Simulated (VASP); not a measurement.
Computed with PBE GGA, VASP's PBE PAW potentials (set 64) (plane waves; VASP 6.6.1).

VASP ran on this input.

POSCAR:
```
Ta
1
   -1.6430110000     1.6843770000     1.6550640000
    1.6430110000    -1.6843770000     1.6550640000
    1.6430110000     1.6843770000    -1.6550640000
Ta
1
Direct
  0.0000000000   0.0000000000   0.0000000000
```

**INCAR**
```
! general
SYSTEM =Ta
PREC   =Accurate
ENCUT  =400   ! plane-wave cut-off (eV)
LREAL  =.False.
LASPH  =.True.   ! aspherical one-centre terms
NBANDS =6

! electronic loop
EDIFF  =1E-6
NELM   =100
ALGO   =Normal
LMAXMIX=6   ! l cut-off of mixed one-centre charges

! smearing
ISMEAR =1   ! Methfessel-Paxton
SIGMA  =0.1   ! width (eV)

! functional
GGA    =PE

! ions
ISIF   =2

! output
LWAVE  =.False.
LCHARG =.False.
```

**KPOINTS**
```
K-points
0
Gamma
  14 14 14
0 0 0
```

POTCAR, in this order: Ta_pv (PBE.64 set). Program: vasp_std.

Output

### OSZICAR
```
       N       E                     dE             d eps       ncg     rms          rms(c)
DAV:   1     0.405040689284E+02    0.40504E+02   -0.58584E+03  5430   0.143E+03
DAV:   2    -0.107989543952E+02   -0.51303E+02   -0.50602E+02  5490   0.288E+02
DAV:   3    -0.122581147458E+02   -0.14592E+01   -0.12919E+01  7722   0.431E+01
DAV:   4    -0.122859496773E+02   -0.27835E-01   -0.27645E-01  6390   0.397E+00
DAV:   5    -0.122867716084E+02   -0.82193E-03   -0.82251E-03  7368   0.488E-01    0.132E+01
DAV:   6    -0.119250084808E+02    0.36176E+00   -0.43668E-01  5208   0.117E+01    0.639E+00
DAV:   7    -0.118178388396E+02    0.10717E+00   -0.35368E-01  5244   0.990E+00    0.386E-01
DAV:   8    -0.118168184064E+02    0.10204E-02   -0.58748E-03  7740   0.103E+00    0.706E-02
DAV:   9    -0.118168515563E+02   -0.33150E-04   -0.68609E-05  6672   0.119E-01    0.410E-02
DAV:  10    -0.118168444530E+02    0.71033E-05   -0.38885E-06  5862   0.339E-02    0.579E-03
DAV:  11    -0.118168443152E+02    0.13775E-06   -0.52137E-07  3366   0.129E-02
   1 F= -.11816844E+02 E0= -.11817080E+02  d E =0.708393E-03
```

File OUTCAR:
```
------------------------ aborting loop because EDIFF is reached ----------------------------------------
  FORCE on cell =-STRESS in cart. coord.  units (eV):
  Direction    XX          YY          ZZ          XY          YZ          ZX
  --------------------------------------------------------------------------------------
  Total        0.1087667     -0.2800141      0.0418560      0.0000000      0.0000000      0.0000000
  in kB        9.5115646    -24.4870153      3.6602757      0.0000000      0.0000000      0.0000000
  external PRESSURE =      -3.7717250 kB  Pullay stress =       0.0000000 kB
  volume of cell :       18.32
      direct lattice vectors                 reciprocal lattice vectors
    -1.643011000  1.684377000  1.655064000     0.000000000  0.296845659  0.302103121
     1.643011000 -1.684377000  1.655064000     0.304319326  0.000000000  0.302103121
     1.643011000  1.684377000 -1.655064000     0.304319326  0.296845659  0.000000000
 POSITION                                       TOTAL-FORCE (eV/Angst)
 -----------------------------------------------------------------------------------
      0.00000      0.00000      0.00000         0.000000      0.000000     -0.000000
 -----------------------------------------------------------------------------------
    total drift:                                0.000000      0.000000      0.000000
  FREE ENERGIE OF THE ION-ELECTRON SYSTEM (eV)
  ---------------------------------------------------
  free  energy   TOTEN  =       -11.8168443152 eV

  energy  without entropy=      -11.8175527085  energy(sigma->0) =      -11.81708045
```
(Selected blocks of OUTCAR.)

The compound is Ta in the bcc structure. The cell was not relaxed at this level, and it is strained from cubic to body-centred orthorhombic (Immm). The run is one of a series of settings (NBANDS = 6 against the base run), some of them coarse on purpose. VASP warned that the highest band is occupied, so more bands are needed.
